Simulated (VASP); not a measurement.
F at a quarter monolayer on a four-layer 2×2 slab of Pt (fcc) (111), all atoms relaxed under the threefold symmetry of the starting site, which keeps F from moving sideways, so a site needn't be a true minimum. The numbers are results of PBE GGA, VASP's PBE PAW potentials (set 64) (plane waves; VASP), not measurements. Numerical set-up: PREC = Normal, EDIFF = 1E-5, 400 eV cut-off, 5×5×1 Γ-centred mesh, first-order Methfessel-Paxton smearing of 0.10 eV, potentials Pt F.

Adsorption energies count from the clean slab and half a F2 molecule; negative means bound. No zero-point terms.

```csv
starting site,adsorption energy (eV),Pt neighbours at the end,shortest bond to Pt (Å),height above the top layer (Å),change of the top face's work function (eV)
ontop,(withheld),(withheld),(withheld),(withheld),(withheld)
fcc,-1.53,3,2.35,1.69,+0.74
```

Q: Complete the blanks.

A: 
- ontop, adsorption energy (eV): -1.81
- ontop, Pt neighbours at the end: 1
- ontop, shortest bond to Pt (Å): 1.97
- ontop, height above the top layer (Å): 2.06
- ontop, change of the top face's work function (eV): +1.51

Runs of the series that failed, ran out of time, didn't relax or are held back are left out.
